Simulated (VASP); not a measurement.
# SnTeS in VASP: further runs

SnTeS is run at these levels: HSE06; tasks: single point.

Everything below comes from runs of VASP 6.6.1. Logs are shortened: lines on timing, memory, paths and dates and some standing lists are left out, and cuts for length are marked.

## (1) The cell of the first run

The cell holds a slab with vacuum, 3 atoms: a = 3.581 Å, b = 3.581 Å, c = 21.381 Å, α = 90.00°, β = 90.00°, γ = 120.00°.

## (2) Single point, HSE06

POSCAR

```
SnTeS
1.0
    3.5813739929      0.0000000000      0.0000000000
   -1.7906869964      3.1015608583      0.0000000000
    0.0000000000      0.0000000000     21.3807671281
Te Sn S
1 1 1
Direct
    0.6666666667      0.3333333333      0.4209390592
    0.0000000000      0.0000000000      0.5106481334
    0.3333333333      0.6666666667      0.5790609408
```

INCAR.step1

```
PREC     = Accurate       # precision mode
ENCUT    = 520            # plane-wave cutoff, eV
EDIFF    = 1E-5           # SCF threshold, eV
ISMEAR   = -1             # smearing method
SIGMA    = 0.05           # smearing width, eV
LREAL    = False          # projectors in reciprocal space
LASPH    = True           # aspherical terms in the spheres
NELM     = 100            # most SCF steps
ALGO     = Normal         # electronic algorithm
ISIF     = 2              # what is computed and relaxed
LWAVE    = True           # write WAVECAR
LCHARG   = False          # write CHGCAR
LDIPOL   = True         
IDIPOL   = 3            
DIPOL    = 0.5 0.5 0.504
NBANDS   = 20             # bands
GGA      = PE             # functional
EFIELD   = -0.1         
LUSENCCL = False
```

INCAR.step2

```
PREC     = Accurate       # precision mode
ENCUT    = 520            # plane-wave cutoff, eV
EDIFF    = 1E-6           # SCF threshold, eV
ISMEAR   = -1             # smearing method
SIGMA    = 0.05           # smearing width, eV
LREAL    = False          # projectors in reciprocal space
LASPH    = True           # aspherical terms in the spheres
NELM     = 100            # most SCF steps
ALGO     = Normal         # electronic algorithm
ISIF     = 2              # what is computed and relaxed
LWAVE    = False          # write WAVECAR
LCHARG   = False          # write CHGCAR
LDIPOL   = True         
IDIPOL   = 3            
DIPOL    = 0.5 0.5 0.504
GGA      = PE             # functional
LHFCALC  = True           # exact exchange
HFSCREEN = 0.2079         # screening, 1/A
PRECFOCK = Normal       
NBANDS   = 20             # bands
ISTART   = 1            
EFIELD   = -0.1         
LUSENCCL = False
```

KPOINTS

```
Automatic mesh
0
Gamma
  6 6 1
```

Potentials or basis: VASP PAW PBE potentials, release 64 (Te, Sn_d, S).

Started as:

```console
> cat potpaw_PBE.64/Te/POTCAR potpaw_PBE.64/Sn_d/POTCAR potpaw_PBE.64/S/POTCAR > POTCAR
> cp INCAR.step1 INCAR
> mpirun -np 1 vasp_std > vasp.out
> cp INCAR.step2 INCAR
> mpirun -np 1 vasp_std > vasp.out
```

OUTCAR:

```text
PREC = Accurate
   ENCUT = 520
   EDIFF = 1E-6
   ISMEAR = -1
   LREAL = False
   LASPH = True
   NELM = 100
   ISIF = 2
   GGA = PE
   LHFCALC = True
   HFSCREEN = 0.2079
   PRECFOCK = Normal
   ISTART = 1

 ion  position               nearest neighbor table
   1  0.667  0.333  0.421-   2 2.82   2 2.82   2 2.82
   2  0.000  0.000  0.511-   3 2.53   3 2.53   3 2.53   1 2.82   1 2.82   1 2.82
   3  0.333  0.667  0.579-   2 2.53   2 2.53   2 2.53

  LATTYP: Found a hexagonal cell.
 ALAT       =     3.5813739929
 C/A-ratio  =     5.9699900570

  Lattice vectors:

 A1 = (   3.5813739929,   0.0000000000,   0.0000000000)
 A2 = (  -1.7906869964,   3.1015608583,   0.0000000000)
 A3 = (   0.0000000000,   0.0000000000,  21.3807671281)

Analysis of symmetry for initial positions (statically):
=====================================================================
 Subroutine PRICEL returns:
 Original cell was already a primitive cell.

 Routine SETGRP: Setting up the symmetry group for a
 hexagonal supercell.

 Subroutine GETGRP returns: Found  6 space group operations
 (whereof  6 operations were pure point group operations)
 out of a pool of 24 trial point group operations.

The static configuration has the point symmetry C_3v.

Analysis of symmetry for dynamics (positions and initial velocities):
=====================================================================
 An external electric field (EFIELD) may reduce the allowed symmetry operations
 Subroutine PRICEL returns:
 Original cell was already a primitive cell.

 Routine SETGRP: Setting up the symmetry group for a
 hexagonal supercell.

 Subroutine GETGRP returns: Found  6 space group operations
 (whereof  6 operations were pure point group operations)
 out of a pool of 24 trial point group operations.

The dynamic configuration has the point symmetry C_3v.

 Subroutine INISYM returns: Found  6 space group operations
 (whereof  6 operations are pure point group operations),
 and found     1 'primitive' translations

----------------------------------------------------------------------------------------

                                     Primitive cell

  volume of cell :     237.4943

  direct lattice vectors                    reciprocal lattice vectors
     3.581373993  0.000000000  0.000000000     0.279222444  0.161209153 -0.000000000
[... 79 lines left out ...]
   TEBEG  =    0.0;   TEEND  =   0.0 temperature during run
   PSTRESS=    0.0 pullay stress
   NELECT =      26.0000    total number of electrons
   NUPDOWN=      -1.0000    fix difference up-down
   EMIN   =  10.00;   EMAX   =-10.00  energy-range for DOS
   EFERMI =   0.00;   METHOD = LEGACY
   ISMEAR =    -1;   SIGMA  =   0.05  broadening in eV -4-tet -1-fermi 0-gaus
   EFERMI_NEDOS =   21; number of points for ismear=-14 and -15
   IALGO  =     38    algorithm
   IMIX   =      1    mixing-type and parameters
     AMIX     =   0.40;   BMIX     =  1.00
     AMIX_MAG =   1.60;   BMIX_MAG =  1.00
  volume/ion in A,a.u.               =      79.16       534.23
  Fermi-wavevector in a.u.,A,eV,Ry     =   0.783156  1.479950  8.344903  0.613333
  Thomas-Fermi vector in A             =   1.887026
   LORBIT       =      0    0 simple, 1 ext, 2 COOP (PROOUT), +10 PAW based schemes
   GGA     = PE    functional components
   LHFCALC =     T    Hartree Fock is set to
   PRECFOCK=normal    Normal, Fast or Accurate (Low or Medium for compatibility)
   ENCUT4O =  -1.0   cutoff for four orbital integrals eV
   NKREDX  =     1    reduce k-point grid by
   NKREDY  =     1    reduce k-point grid by
   NKREDZ  =     1    reduce k-point grid by
   AEXX    =    0.2500 exact exchange contribution
   HFSCREEN=    0.2079 screening length (either q_TF or 0.3 A-1)
   HFSCREENC=   0.2079 screening length for correlation (either q_TF or 0.3 A-1)
   ENCUTFOCK=  -1.0 apply spherical cutoff to Coloumb kernel
   IVDW    =     0    specifies the selected vdW correction
   LEPSILON=     F    determine dielectric tensor
   LRPA    =     F    only Hartree local field effects (RPA)
 non-spin polarized calculation
  energy-cutoff  :      520.00
  volume of cell :      237.49
 maximum number of plane-waves:      6475
 NGX is ok and might be reduce to    28
  NGX = 20; NGY = 20; NGZ =120

 number of electron      25.9999993 magnetization

 dipolmoment           0.000000      0.000000      0.013742 electrons x Angstroem

 Free energy of the ion-electron system (eV)
  ---------------------------------------------------
  ext. energy  EPLUGINS =         0.00000000
  ---------------------------------------------------
  free energy    TOTEN  =       -13.77214555 eV

  energy without entropy =      -13.76454016  energy(sigma->0) =      -13.76834286

 E-fermi :  -0.8043     XC(G=0):  -3.0205

 val. band max:       -0.8846421229   @ k =   0.1667   0.0000   0.0000
 cond. band min:      -0.4252963512   @ k =   0.3333   0.3333   0.0000
 fundamental gap:      0.4593457716
 Fermi energy:        -0.8043247849

 k-point     1 :       0.0000    0.0000    0.0000
  band No.  band energies     occupation
      1     -25.6335      2.00000
      2     -25.6335      2.00000
      3     -25.5499      2.00000
      4     -25.5321      2.00000
      5     -25.5321      2.00000
      6     -17.8587      2.00000
[... 150 lines left out ...]
     19       7.2467      0.00000
     20       7.2728      0.00000

------------------------ aborting loop because EDIFF is reached ----------------------------------------

 vacuum level on the upper side and lower side of the slab       (xc-potential included)         0.969        -1.281

  FORCE on cell =-STRESS in cart. coord.  units (eV):
  Direction    XX          YY          ZZ          XY          YZ          ZX
  --------------------------------------------------------------------------------------
  -------------------------------------------------------------------------------------
  Total        5.9720826      5.9720826      1.0178865      0.0000000      0.0000000     -0.0000000
  in kB       40.2886874     40.2886874      6.8668361      0.0000000      0.0000000     -0.0000000
  external PRESSURE =      29.1480703 kB  Pullay stress =       0.0000000 kB

 VOLUME and BASIS-vectors are now :
 -----------------------------------------------------------------------------
  energy-cutoff  :      520.00
  volume of cell :      237.49
      direct lattice vectors                 reciprocal lattice vectors
     3.581373993  0.000000000  0.000000000     0.279222444  0.161209153 -0.000000000
    -1.790686996  3.101560858  0.000000000     0.000000000  0.322418307  0.000000000
     0.000000000  0.000000000 21.380767128     0.000000000 -0.000000000  0.046771007

 POSITION                                       TOTAL-FORCE (eV/Angst)
 -----------------------------------------------------------------------------------
      1.79069      1.03385      9.00000         0.000000     -0.000000     -0.387835
      0.00000      0.00000     10.91805        -0.000000      0.000000      0.198023
     -0.00000      2.06771     12.38077        -0.000000      0.000000      0.189813
 -----------------------------------------------------------------------------------
    total drift:                               -0.000000      0.000000     -0.000109

  FREE ENERGIE OF THE ION-ELECTRON SYSTEM (eV)
  ---------------------------------------------------
  free  energy   TOTEN  =       -13.7721455479 eV

  energy  without entropy=      -13.7645401649  energy(sigma->0) =      -13.76834286

 vacuum level on the upper side and lower side of the slab         4.709         2.450
```

Run time: 61 s. Hardware: 1 × NVIDIA H100 80GB with 1 thread of Intel Xeon Platinum 8481C at 2.70GHz (Sapphire Rapids), shared host; peak memory 1.3 GiB.

Results:

| Item | Value |
| --- | --- |
| Free energy | -13.7721 eV |
| Largest force | 0.388 eV/Å |
| Band gap on the k mesh | zero (bands 13 and 14 overlap by 0.98 eV) |

Forces on the atoms (eV/Å):
```
Te   0.000  0.000 -0.388
Sn   0.000  0.000  0.198
S    0.000  0.000  0.190
```

Levels at points of the mesh, in eV from the Fermi level:
```tsv
k point	band 9	band 10	band 11	band 12	band 13	band 14	band 15	band 16	band 17	band 18
(0.00, 0.00, 0.00)	-3.89	-2.68	-2.68	0.53	0.53	1.28	3.34	4.13	4.54	4.54
(0.50, 0.00, 0.00)	-7.29	-4.83	-4.26	-2.90	-1.26	-0.45	3.38	3.59	4.15	5.22
```

Caveat: the PAW data sets were made with another functional, which shifts forces and pressure a little; spin-orbit coupling is left out, which moves the levels of the heavy elements.

## (3) Single point, HSE06

POSCAR is that of step 2.

INCAR.step1

```
SYSTEM = SnTeS
ALGO = Normal ; DIPOL = 0.5 0.5 0.504
EDIFF = 1E-5 ; EFIELD = 0.1
ENCUT = 520 ; GGA = PE
IDIPOL = 3 ; ISIF = 2
ISMEAR = -1 ; LASPH = .TRUE.
LCHARG = .FALSE. ; LDIPOL = .TRUE.
LREAL = .FALSE. ; LUSENCCL = .FALSE.
LWAVE = .TRUE. ; NBANDS = 20
NELM = 100 ; PREC = Accurate
SIGMA = 0.05
```

INCAR.step2

```
SYSTEM = SnTeS
ALGO = Normal ; DIPOL = 0.5 0.5 0.504
EDIFF = 1E-6 ; EFIELD = 0.1
ENCUT = 520 ; GGA = PE
HFSCREEN = 0.2079 ; IDIPOL = 3
ISIF = 2 ; ISMEAR = -1
ISTART = 1 ; LASPH = .TRUE.
LCHARG = .FALSE. ; LDIPOL = .TRUE.
LHFCALC = .TRUE. ; LREAL = .FALSE.
LUSENCCL = .FALSE. ; LWAVE = .FALSE.
NBANDS = 20 ; NELM = 100
PREC = Accurate ; PRECFOCK = Normal
SIGMA = 0.05
```

KPOINTS

```
k-points
0
G
  6 6 1
  0 0 0
```

Potentials or basis: VASP PAW PBE potentials, release 64 (Te, Sn_d, S).

Started as:

```console
> cat potpaw_PBE.64/Te/POTCAR potpaw_PBE.64/Sn_d/POTCAR potpaw_PBE.64/S/POTCAR > POTCAR
> cp INCAR.step1 INCAR
> mpirun -np 1 vasp_std > vasp.out
> cp INCAR.step2 INCAR
> mpirun -np 1 vasp_std > vasp.out
```

Wall time 1.7 min (1 × NVIDIA H100 80GB with 1 thread of Intel Xeon Platinum 8481C at 2.70GHz (Sapphire Rapids), shared host); peak memory 1.3 GiB.

It converged, with:

```
Free energy            : -13.7814 eV
Largest force          : 0.366 eV/Å
Band gap on the k mesh : zero (bands 13 and 14 overlap by 0.99 eV)
```

Forces on the atoms (eV/Å):
```
Te   0.000  0.000 -0.366
Sn   0.000  0.000  0.140
S    0.000  0.000  0.227
```

Levels at points of the mesh, in eV from the Fermi level:
| k point | band 11 | band 12 | band 13 | band 14 | band 15 | band 16 |
| --- | --- | --- | --- | --- | --- | --- |
| (0.00, 0.00, 0.00) | -2.71 | 0.53 | 0.53 | 1.27 | 3.55 | 4.18 |
| (0.50, 0.00, 0.00) | -4.28 | -2.91 | -1.26 | -0.46 | 3.37 | 3.59 |

Caveat: the PAW data sets were made with another functional, which shifts forces and pressure a little; spin-orbit coupling is left out, which moves the levels of the heavy elements.

The gap in the log of VASP goes by the Fermi energy; the results here count the filled bands.